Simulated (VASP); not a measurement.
VASP runs on GaP (space group F-43m) share one base input (PBE GGA, plane waves, VASP's PBE PAW potentials (set 64)) and change the settings named in each case.

KPOINTS:
```
Automatic mesh
0
Gamma
5 5 5
0 0 0
```

### POSCAR
```
GaP
1
    0.0000000000     2.7797810000     2.7797810000
    2.7797810000     0.0000000000     2.7797810000
    2.7797810000     2.7797810000     0.0000000000
Ga P
1 1
Direct
  0.0000000000   0.0000000000   0.0000000000
  0.2500000000   0.2500000000   0.2500000000
```

INCAR:
```
SYSTEM = GaP
PREC = Accurate
ENCUT = 300
EDIFF = 1E-6
NELM = 100
ALGO = Normal
LREAL = .FALSE.
LASPH = .TRUE.
ISMEAR = 0
SIGMA = 0.01
GGA = PE
LMAXMIX = 4
LWAVE = .FALSE.
LCHARG = .FALSE.
ISIF = 2
```

POTCAR, in this order: Ga_d P (PBE.64 set). Program: vasp_std.

| change | E(σ→0) (eV/atom) | pressure (GPa) |
|---|---|---|
| base run | -4.5374 | -2.15 |
| GGA = PS | [?] | [?] |
| GGA_COMPAT = .FALSE., LNONCOLLINEAR = .TRUE., LSORBIT = .TRUE., MAGMOM = 0.0 0.0 0.0 0.0 0.0 0.0, program vasp_ncl | -4.5404 | -2.25 |
| KPOINTS 1×1×1 Γ-centred mesh | [?] | [?] |

Question: Some entries are withheld; supply them.

Answer: 
- GGA = PS, E(σ→0) (eV/atom): -4.9152
- GGA = PS, pressure (GPa): -4.96
- KPOINTS 1×1×1 Γ-centred mesh, E(σ→0) (eV/atom): 3.5933
- KPOINTS 1×1×1 Γ-centred mesh, pressure (GPa): 40.31

Energies of different potentials or functionals have different zeros.

The structure comes from a computed database's GaP entry; how it stands against other phases isn't given here. The cell was not relaxed at this level, its lattice was scaled by up to 2.5 %.
